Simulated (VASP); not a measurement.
All values below come from PBEsol GGA, VASP's PBE PAW potentials (set 64) (plane waves; VASP).

VASP ran on this input.

### POSCAR
```
YN
1
    0.0000000000     2.4277562656     2.4277562656
    2.4277562656    -0.0000000000     2.4277562656
    2.4277562656     2.4277562656     0.0000000000
Y N
1 1
Direct
  0.0000000000   0.0000000000   0.0000000000
  0.5000000000   0.5000000000   0.5000000000
```

**INCAR**
```
ALGO = Normal
CSHIFT = 0.1
EDIFF = 1E-7
ENCUT = 520
GGA = PS
ISMEAR = 0
LASPH = .TRUE.
LCHARG = .FALSE.
LMAXMIX = 4
LOPTICS = .TRUE.
LREAL = .FALSE.
LWAVE = .FALSE.
NBANDS = 36
NEDOS = 1001
NELM = 100
PREC = Accurate
SIGMA = 0.01
SYSTEM = YN
```

### KPOINTS
```
Automatic mesh
0
Gamma
12 12 12
0 0 0
```

POTCAR, in this order: Y_sv N (PBE.64 set). Program: vasp_std.

Output

File OSZICAR:
```
       N       E                     dE             d eps       ncg     rms          rms(c)
DAV:   1     0.747315873283E+02    0.74732E+02   -0.64288E+03  5184   0.448E+02
DAV:   2    -0.195311781636E+02   -0.94263E+02   -0.88086E+02  6320   0.153E+02
DAV:   3    -0.225020492208E+02   -0.29709E+01   -0.29396E+01  6284   0.217E+01
DAV:   4    -0.225099084564E+02   -0.78592E-02   -0.78576E-02  6104   0.116E+00
DAV:   5    -0.225099153316E+02   -0.68752E-05   -0.68751E-05  6064   0.340E-02    0.337E+01
DAV:   6    -0.194321226355E+02    0.30778E+01   -0.85355E-01  6492   0.980E+00    0.371E+01
DAV:   7    -0.191728881342E+02    0.25923E+00   -0.99799E-02  6112   0.209E+00    0.240E+01
DAV:   8    -0.191447284789E+02    0.28160E-01   -0.12600E-01  7360   0.167E+00    0.247E+00
DAV:   9    -0.191312766961E+02    0.13452E-01   -0.27655E-03  6092   0.600E-01    0.623E-01
DAV:  10    -0.191312746378E+02    0.20583E-05   -0.21129E-03  6056   0.238E-01    0.212E-01
DAV:  11    -0.191311386689E+02    0.13597E-03   -0.64743E-05  6152   0.625E-02    0.455E-02
DAV:  12    -0.191311407068E+02   -0.20379E-05   -0.90463E-06  6072   0.150E-02    0.357E-02
DAV:  13    -0.191311411655E+02   -0.45867E-06   -0.13071E-06  5828   0.601E-03    0.904E-03
DAV:  14    -0.191311411280E+02    0.37433E-07   -0.12488E-07  5892   0.185E-03
   1 F= -.19131141E+02 E0= -.19131141E+02  d E =-.630223E-10
 imaginary and real dielectric function
```

OUTCAR:
```
------------------------ aborting loop because EDIFF is reached ----------------------------------------
  FORCE on cell =-STRESS in cart. coord.  units (eV):
  Direction    XX          YY          ZZ          XY          YZ          ZX
  --------------------------------------------------------------------------------------
  Total       -0.0103693     -0.0103693     -0.0103693      0.0000000      0.0000000      0.0000000
  in kB       -0.5805187     -0.5805187     -0.5805187      0.0000000      0.0000000      0.0000000
  external PRESSURE =      -0.5805187 kB  Pullay stress =       0.0000000 kB
  volume of cell :       28.62
      direct lattice vectors                 reciprocal lattice vectors
     0.000000000  2.427756266  2.427756266    -0.205951482  0.205951482  0.205951482
     2.427756266  0.000000000  2.427756266     0.205951482 -0.205951482  0.205951482
     2.427756266  2.427756266  0.000000000     0.205951482  0.205951482 -0.205951482
 POSITION                                       TOTAL-FORCE (eV/Angst)
 -----------------------------------------------------------------------------------
      0.00000      0.00000      0.00000        -0.000000     -0.000000     -0.000000
      2.42776      2.42776      2.42776         0.000000      0.000000      0.000000
 -----------------------------------------------------------------------------------
    total drift:                                0.000000      0.000000      0.000000
  FREE ENERGIE OF THE ION-ELECTRON SYSTEM (eV)
  ---------------------------------------------------
  free  energy   TOTEN  =       -19.1311411280 eV

  energy  without entropy=      -19.1311411280  energy(sigma->0) =      -19.13114113

 plasma frequency squared (from intraband transitions) (eV^2)
  --------------------------------------------------------------------------------------
       0.000      -0.000      -0.000
      -0.000       0.000      -0.000
       0.000       0.000       0.000

 plasma frequency squared (from interband transitions, int dw w eps(2)(w)) (eV^2)
  --------------------------------------------------------------------------------------
     670.414       0.000       0.000       0.000      -0.000       0.000
       0.000      -0.000     670.414       0.000       0.000      -0.000
      -0.000      -0.000       0.000       0.000     670.414       0.000
```
(Selected blocks of OUTCAR.)

The dielectric response may not be converged in the k-mesh; for small gaps it tends to come out too large.

The compound is YN in the rock salt structure. It was relaxed first.
